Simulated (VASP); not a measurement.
# TiPdS2 in VASP: single point with r2SCAN

Aim: the single point of TiPdS2 with r2SCAN.

All numbers are computed with VASP 6.6.1; they aren't measurements. Logs are shortened: lines on timing, memory, paths and dates and some standing lists are left out, and cuts for length are marked.

### Step 1. The structure

The cell holds a slab with vacuum, 8 atoms: a = 4.362 Å, b = 3.875 Å, c = 19.103 Å, α = 90.00°, β = 90.00°, γ = 89.88°.

The cell was built by a generator and needn't be a form met in nature.

### Step 2. Single point, r2SCAN

File POSCAR:

```
TiPdS2
1.0
   -4.3618830000      0.0000000000      0.0000000000
   -0.0078820000      3.8752560000      0.0000000000
    0.0000000000      0.0000000000    -19.1026500000
Ti Pd S
2 2 4
Direct
    0.2113630000      0.7412620000      0.6340610000
    0.7555500000      0.2361510000      0.9190820000
    0.7563720000      0.2194020000      0.7424300000
    0.2626180000      0.7205120000      0.8252770000
    0.2300440000      0.2509790000      0.7511430000
    0.7662260000      0.7715770000      0.7846810000
    0.7448720000      0.2539090000      0.6143400000
    0.2617920000      0.7263730000      0.9278870000
```

File INCAR.step1:

```
SYSTEM = TiPdS2
PREC = Accurate
ENCUT = 520
ISMEAR = -1
SIGMA = 0.0408
LREAL = .FALSE.
LASPH = .TRUE.
NELM = 100
NBANDS = 44
GGA = PE
ALGO = Normal
EDIFF = 1E-4
LWAVE = .TRUE.
LCHARG = .FALSE.
```

File INCAR.step2:

```
SYSTEM = TiPdS2
PREC = Accurate
ENCUT = 520
EDIFF = 1E-6
ISMEAR = -1
SIGMA = 0.0408
LREAL = .FALSE.
LASPH = .TRUE.
NELM = 100
ALGO = Normal
ISIF = 2
LWAVE = .FALSE.
LCHARG = .FALSE.
METAGGA = R2SCAN
LMIXTAU = .TRUE.
NBANDS = 44
ISTART = 1
```

File KPOINTS:

```
Automatic mesh
0
Gamma
  4 5 1
  0.5 0 0
```

Potentials or basis: VASP PAW PBE potentials, release 64 (Ti_sv, Pd, S).

The run is started by

```
cat potpaw_PBE.64/Ti_sv/POTCAR potpaw_PBE.64/Pd/POTCAR potpaw_PBE.64/S/POTCAR > POTCAR
cp INCAR.step1 INCAR
mpirun -np 1 vasp_std > vasp.out
cp INCAR.step2 INCAR
mpirun -np 1 vasp_std > vasp.out
```

OUTCAR:

```text
SYSTEM = TiPdS2
   PREC = Accurate
   ENCUT = 520
   EDIFF = 1E-6
   ISMEAR = -1
   LREAL = .FALSE.
   LASPH = .TRUE.
   NELM = 100
   ISIF = 2
   METAGGA = R2SCAN
   ISTART = 1

 ion  position               nearest neighbor table
   1  0.211  0.741  0.634-   7 2.80
   2  0.756  0.236  0.919-
   3  0.756  0.219  0.742-   6 1.91   5 2.08   6 2.29   5 2.30   7 2.45   4 3.30   4 3.30   4 3.33
                             4 3.34
   4  0.263  0.721  0.825-   8 1.96   6 2.31   5 2.31   6 2.34   5 2.50   3 3.30   3 3.30   3 3.33
                             3 3.34
   5  0.230  0.251  0.751-   3 2.08   3 2.30   4 2.31   4 2.50
   6  0.766  0.772  0.785-   3 1.91   3 2.29   4 2.31   4 2.34
   7  0.745  0.254  0.614-   3 2.45   1 2.80
   8  0.262  0.726  0.928-   4 1.96

  LATTYP: Found a simple monoclinic cell.
 ALAT       =     3.8752640157
 B/A-ratio  =     4.9293802751
 C/A-ratio  =     1.1255705372
 COS(beta)  =    -0.0020339259

  Lattice vectors:

 A1 = (  -0.0078820000,   3.8752560000,   0.0000000000)
 A2 = (   0.0000000000,   0.0000000000,  19.1026500000)
 A3 = (   4.3618830000,   0.0000000000,   0.0000000000)

Analysis of symmetry for initial positions (statically):
=====================================================================
 Subroutine PRICEL returns:
 Original cell was already a primitive cell.

 Routine SETGRP: Setting up the symmetry group for a
 simple monoclinic supercell.

 Subroutine GETGRP returns: Found  1 space group operations
 (whereof  1 operations were pure point group operations)
 out of a pool of  4 trial point group operations.

The static configuration has the point symmetry C_1 .

Analysis of symmetry for dynamics (positions and initial velocities):
=====================================================================
 Subroutine PRICEL returns:
 Original cell was already a primitive cell.

 Routine SETGRP: Setting up the symmetry group for a
 simple monoclinic supercell.

 Subroutine GETGRP returns: Found  1 space group operations
 (whereof  1 operations were pure point group operations)
 out of a pool of  4 trial point group operations.

The dynamic configuration has the point symmetry C_1 .

 Subroutine INISYM returns: Found  1 space group operations
 (whereof  1 operations are pure point group operations),
 and found     1 'primitive' translations

----------------------------------------------------------------------------------------

                                     Primitive cell

  volume of cell :     322.9000

  direct lattice vectors                    reciprocal lattice vectors
    -4.361883000  0.000000000  0.000000000    -0.229258786 -0.000466296  0.000000000
    -0.007882000  3.875256000  0.000000000     0.000000000  0.258047468  0.000000000
     0.000000000  0.000000000-19.102650000     0.000000000  0.000000000 -0.052348758

  length of vectors
     4.361883000  3.875264016 19.102650000     0.229259260  0.258047468  0.052348758

  position of ions in fractional coordinates (direct lattice)
     0.211363000  0.741262000  0.634061000
     0.755550000  0.236151000  0.919082000
     0.756372000  0.219402000  0.742430000
     0.262618000  0.720512000  0.825277000
     0.230044000  0.250979000  0.751143000
     0.766226000  0.771577000  0.784681000
     0.744872000  0.253909000  0.614340000
     0.261792000  0.726373000  0.927887000

  ion indices of the primitive-cell ions
   primitive index   ion index
                 1           1
                 2           2
                 3           3
                 4           4
                 5           5
                 6           6
                 7           7
                 8           8

----------------------------------------------------------------------------------------

 KPOINTS: Automatic mesh

Automatic generation of k-mesh.
 Grid dimensions read from file:
 generate k-points for:    4    5    1

 Generating k-lattice:

  Cartesian coordinates                     Fractional coordinates (reciprocal lattice)
    -0.057314696 -0.000116574  0.000000000     0.250000000  0.000000000  0.000000000
     0.000000000  0.051609494  0.000000000     0.000000000  0.200000000  0.000000000
     0.000000000  0.000000000 -0.052348758     0.000000000  0.000000000  1.000000000

  Length of vectors
     0.057314815  0.051609494  0.052348758

  Shift w.r.t. Gamma in fractional coordinates (k-lattice)
     0.500000000  0.000000000  0.000000000

 Subroutine IBZKPT returns following result:
 ===========================================

 Found     10 irreducible k-points:

 Following reciprocal coordinates:
            Coordinates               Weight
  0.125000  0.000000  0.000000      2.000000
  0.375000 -0.000000  0.000000      2.000000
  0.125000  0.200000  0.000000      2.000000
  0.375000  0.200000  0.000000      2.000000
 -0.375000  0.200000  0.000000      2.000000
 -0.125000  0.200000  0.000000      2.000000
  0.125000  0.400000  0.000000      2.000000
  0.375000  0.400000  0.000000      2.000000
 -0.375000  0.400000  0.000000      2.000000
 -0.125000  0.400000  0.000000      2.000000
   k-points           NKPTS =     10   k-points in BZ     NKDIM =     10   number of bands    NBANDS=     44
   number of dos      NEDOS =    301   number of ions     NIONS =      8
   total plane-waves  NPLWV = 138240
   dimension x,y,z NGX =    32 NGY =   30 NGZ =  144
   dimension x,y,z NGXF=    64 NGYF=   60 NGZF=  288
   ions per type =               2   2   4
   NGX,Y,Z   is equivalent  to a cutoff of  12.20, 12.87, 12.53 a.u.
   NGXF,Y,Z  is equivalent  to a cutoff of  24.39, 25.74, 25.06 a.u.
 SYSTEM =  TiPdS2
   PREC   = accura    normal or accurate (medium, high low for compatibility)
   ISTART =      1    job   : 0-new  1-cont  2-samecut
   ICHARG =      0    charge: 1-file 2-atom 10-const
   ISPIN  =      1    spin polarized calculation?
   LNONCOLLINEAR =      F non collinear calculations
   LSORBIT =      F    spin-orbit coupling
   LASPH  =      T    aspherical Exc in radial PAW
   ENCUT  =  520.0 eV  38.22 Ry    6.18 a.u.   8.11  7.21 35.52*2*pi/ulx,y,z
   NELM   =    100;   NELMIN=  2; NELMDL=  0     # of ELM steps
   EDIFF  = 0.1E-05   stopping-criterion for ELM
   LREAL  =      F    real-space projection
   EDIFFG = 0.1E-04   stopping-criterion for IOM
   NSW    =      0    number of steps for IOM
   IBRION =     -1    ionic relax: 0-MD 1-quasi-New 2-CG
   NFREE  =      0    steps in history (QN), initial steepest desc. (CG)
   ISIF   =      2    stress and relaxation
   ISYM   =      2    0-nonsym 1-usesym 2-fastsym
   POTIM  = 0.5000    time-step for ionic-motion
   TEBEG  =    0.0;   TEEND  =   0.0 temperature during run
   PSTRESS=    0.0 pullay stress
   NELECT =      68.0000    total number of electrons
   NUPDOWN=      -1.0000    fix difference up-down
   EMIN   =  10.00;   EMAX   =-10.00  energy-range for DOS
   EFERMI =   0.00;   METHOD = LEGACY
   ISMEAR =    -1;   SIGMA  =   0.04  broadening in eV -4-tet -1-fermi 0-gaus
   EFERMI_NEDOS =   21; number of points for ismear=-14 and -15
   IALGO  =     38    algorithm
   IMIX   =      4    mixing-type and parameters
     AMIX     =   0.40;   BMIX     =  1.00
     AMIX_MAG =   1.60;   BMIX_MAG =  1.00
  volume/ion in A,a.u.               =      40.36       272.38
  Fermi-wavevector in a.u.,A,eV,Ry     =   0.973991  1.840577 12.907293  0.948659
  Thomas-Fermi vector in A             =   2.104415
   LORBIT       =      0    0 simple, 1 ext, 2 COOP (PROOUT), +10 PAW based schemes
   METAGGA = R2SCAN    functional components
   LHFCALC =     F    Hartree Fock is set to
   AEXX    =    0.0000 exact exchange contribution
   IVDW    =     0    specifies the selected vdW correction
   LEPSILON=     F    determine dielectric tensor
   LRPA    =     F    only Hartree local field effects (RPA)
 non-spin polarized calculation
  energy-cutoff  :      520.00
  volume of cell :      322.90
 maximum number of plane-waves:      8718
   NGX = 17   NGY = 15   NGZ = 71

 number of electron      67.9999997 magnetization

 Free energy of the ion-electron system (eV)
  ---------------------------------------------------
  ext. energy  EPLUGINS =         0.00000000
  ---------------------------------------------------
  free energy    TOTEN  =       -99.36132505 eV

  energy without entropy =      -99.27766287  energy(sigma->0) =      -99.31949396

 E-fermi :   1.4754     XC(G=0):  -5.7096

 val. band max:        1.4538742910   @ k =   0.3750  -0.0000   0.0000
 cond. band min:       1.4768298639   @ k =  -0.3750   0.2000   0.0000
 fundamental gap:      0.0229555729
 Fermi energy:         1.4753694707

 k-point     1 :       0.1250    0.0000    0.0000
  band No.  band energies     occupation
      1     -59.2858      2.00000
      2     -59.2303      2.00000
      3     -34.5480      2.00000
      4     -34.5218      2.00000
      5     -34.5112      2.00000
      6     -34.4083      2.00000
[... 36 lines left out ...]
     43       2.3796      0.00000
     44       2.6585      0.00000

 k-point     2 :       0.3750   -0.0000    0.0000
  band No.  band energies     occupation
      1     -59.2858      2.00000
      2     -59.2302      2.00000
      3     -34.5508      2.00000
      4     -34.5216      2.00000
      5     -34.5112      2.00000
      6     -34.4081      2.00000
[... 36 lines left out ...]
     43       3.0113      0.00000
     44       3.2353      0.00000

 k-point     3 :       0.1250    0.2000    0.0000
  band No.  band energies     occupation
      1     -59.2856      2.00000
      2     -59.2301      2.00000
      3     -34.5475      2.00000
      4     -34.5214      2.00000
      5     -34.5110      2.00000
      6     -34.4140      2.00000
[... 318 lines left out ...]
     43       2.7886      0.00000
     44       3.6373      0.00000

 k-point    10 :      -0.1250    0.4000    0.0000
  band No.  band energies     occupation
      1     -59.2851      2.00000
      2     -59.2296      2.00000
      3     -34.5466      2.00000
      4     -34.5207      2.00000
      5     -34.5108      2.00000
      6     -34.4234      2.00000
[... 36 lines left out ...]
     43       2.9476      0.00000
     44       3.0262      0.00000

------------------------ aborting loop because EDIFF is reached ----------------------------------------

  FORCE on cell =-STRESS in cart. coord.  units (eV):
  Direction    XX          YY          ZZ          XY          YZ          ZX
  --------------------------------------------------------------------------------------
  -------------------------------------------------------------------------------------
  Total       10.9000130      9.7865189     22.0299590     -0.0095257      5.7174474      1.2540889
  in kB       54.0840954     48.5591182    109.3090811     -0.0472648     28.3690462      6.2225858
  external PRESSURE =      70.6507649 kB  Pullay stress =       0.0000000 kB

 VOLUME and BASIS-vectors are now :
 -----------------------------------------------------------------------------
  energy-cutoff  :      520.00
  volume of cell :      322.90
      direct lattice vectors                 reciprocal lattice vectors
    -4.361883000  0.000000000  0.000000000    -0.229258786 -0.000466296  0.000000000
    -0.007882000  3.875256000  0.000000000     0.000000000  0.258047468  0.000000000
     0.000000000  0.000000000-19.102650000     0.000000000  0.000000000 -0.052348758

 POSITION                                       TOTAL-FORCE (eV/Angst)
 -----------------------------------------------------------------------------------
     -0.92778      2.87258    -12.11225         0.510649     -0.219423     -1.183794
     -3.29748      0.91515    -17.55690         0.146404     -0.044896      1.319832
     -3.30094      0.85024    -14.18238         3.379024      6.112090      4.400808
     -1.15119      2.79217    -15.76498        -0.610836     -0.323682      4.906907
     -1.00540      0.97261    -14.34882        -3.457575      0.239301      2.740601
     -3.34827      2.99006    -14.98949         0.511813     -6.217363     -5.109410
     -3.25105      0.98396    -11.73552        -0.355034      0.356753      1.343543
     -1.14763      2.81488    -17.72510        -0.124445      0.097220     -8.418487
 -----------------------------------------------------------------------------------
    total drift:                               -0.001185     -0.000355     -0.003565

  FREE ENERGIE OF THE ION-ELECTRON SYSTEM (eV)
  ---------------------------------------------------
  free  energy   TOTEN  =       -99.3613250532 eV

  energy  without entropy=      -99.2776628680  energy(sigma->0) =      -99.31949396
```

Wall time 27 min (1 thread of AMD EPYC 9R45 (Zen 5), shared host); peak memory 0.45 GiB.

Results:

- Free energy: -99.3613 eV
- Largest force: 8.420 eV/Å
- Band gap on the k mesh: none (metal or under the smearing width)

Forces in eV/Å, atoms in the order of the input:
```
Ti   0.511 -0.219 -1.184
Ti   0.146 -0.045  1.320
Pd   3.379  6.112  4.401
Pd  -0.611 -0.324  4.907
S   -3.458  0.239  2.741
S    0.512 -6.217 -5.109
S   -0.355  0.357  1.344
S   -0.124  0.097 -8.418
```

Caveat: the k mesh is coarse (spacing up to 0.36 Å⁻¹), so the values aren't converged; the PAW data sets were made with another functional, which shifts forces and pressure a little.
